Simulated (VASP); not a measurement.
Level of theory: PBEsol GGA, VASP's PBE PAW potentials (set 64) (plane waves; VASP 6.6.1).

VASP ran on this input.

File POSCAR:
```
BaAl4
1
   -2.2816450000     2.2816450000     5.6775400000
    2.2816450000    -2.2816450000     5.6775400000
    2.2816450000     2.2816450000    -5.6775400000
Ba Al
1 4
Direct
  0.0000000000   0.0000000000   0.0000000000
  0.2500000000   0.7500000000   0.5000000000
  0.7500000000   0.2500000000   0.5000000000
  0.3800600000   0.3800600000   0.0000000000
  0.6199400000   0.6199400000   0.0000000000
```

### KPOINTS
```
kpoints
0
Gamma
 6 6 6
0 0 0
```

### INCAR
```
LWAVE=.FALSE.
LREAL=.FALSE.   # projection in real space or not
ENCUT=300   # plane-wave cut-off (eV)
LASPH=.TRUE.   # aspherical one-centre terms
ISIF=2
GGA=PS   # PBEsol
LMAXMIX=4
ISMEAR=-1
SIGMA=0.1   # width (eV)
LCHARG=.FALSE.
EDIFF=1E-6   # SCF stop (eV)
SYSTEM=BaAl4
PREC=Accurate
NELM=100   # most electronic steps
ALGO=Normal
```

POTCAR, in this order: Ba_sv Al (PBE.64 set). Program: vasp_std.

Task: What will the output report for the number of irreducible k-points (NKPTS), largest plane-wave count, number of space-group operations, FFT grid (NGX, NGY, NGZ)?

Result: 
| Quantity | Result |
|---|---|
| number of irreducible k-points (NKPTS) | 30 |
| largest plane-wave count | 1420 |
| number of space-group operations | 16 |
| FFT grid (NGX, NGY, NGZ) | 40 × 40 × 40 |

The structure comes from a computed database's BaAl4 entry; how it stands against other phases isn't given here. The cell was not relaxed at this level. The k-mesh is coarse (spacing up to 0.32 per Å, 2π included), so energies from this run may not be converged in it; the counts above simply follow from the setup. The run is one of a series of settings (KPOINTS 6×6×6 Γ-centred mesh against the base run), some of them coarse on purpose.
